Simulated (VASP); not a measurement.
Level of theory: PBE0 hybrid, VASP's PBE PAW potentials (set 64) (plane waves; VASP).

VASP ran on this input.

POSCAR:
```
LiCl
1.0
  0.0000000000   2.5164450000   2.5164450000
  2.5164450000   0.0000000000   2.5164450000
  2.5164450000   2.5164450000   0.0000000000
Li Cl
1 1
direct
  0.0000000000   0.0000000000   0.0000000000
  0.5000000000   0.5000000000   0.5000000000
```

**KPOINTS**
```
kpoints
0
G
  9 9 9
```

**INCAR**
```
# general
SYSTEM  =LiCl
PREC    =Accurate
ENCUT   =400   # plane-wave cut-off (eV)
LREAL   =.False.
LASPH   =.True.
ISYM    =3

# electronic loop
EDIFF   =1E-6
NELM    =100
ALGO    =Normal

# smearing
ISMEAR  =0   # Gaussian
SIGMA   =0.01

# functional
GGA     =PE
LHFCALC =.True.
AEXX    =0.25
HFRCUT  =-1
PRECFOCK=Fast

# ions
ISIF    =2

# output
LWAVE   =.False.
LCHARG  =.False.
```

POTCAR, in this order: Li_sv Cl (PBE.64 set). Program: vasp_std.

Q: Estimate the energy per atom (σ→0), band gap (on the k-mesh).

A: 
- energy per atom (σ→0) = -4.510 eV/atom
- band gap (on the k-mesh) = 8.93 eV

**OSZICAR**
```
...
DAV:  13    -0.902095455446E+01   -0.47969E-04   -0.17468E-05   835   0.426E-02    0.540E-02
DAV:  14    -0.902097750301E+01   -0.22949E-04   -0.78679E-06   740   0.279E-02    0.314E-02
DAV:  15    -0.902098831402E+01   -0.10811E-04   -0.36304E-06   829   0.186E-02    0.183E-02
DAV:  16    -0.902099332529E+01   -0.50113E-05   -0.15006E-06   689   0.120E-02    0.108E-02
DAV:  17    -0.902099561434E+01   -0.22890E-05   -0.66595E-07   634   0.795E-03    0.636E-03
DAV:  18    -0.902099665199E+01   -0.10377E-05   -0.26746E-07   341   0.518E-03    0.386E-03
DAV:  19    -0.902099711604E+01   -0.46405E-06   -0.14115E-07   349   0.393E-03
   1 F= -.90209971E+01 E0= -.90209971E+01  d E =-.281731-173
```

The structure comes from a computed database's LiCl entry; how it stands against other phases isn't given here. The cell (rock salt, a = 5.033 Å) was scaled from that entry's and not relaxed at this level, so the energy and gap belong to this volume, not to equilibrium. The run is one of a series of settings (HFRCUT = -1, HFSCREEN removed against the base run), some of them coarse on purpose.
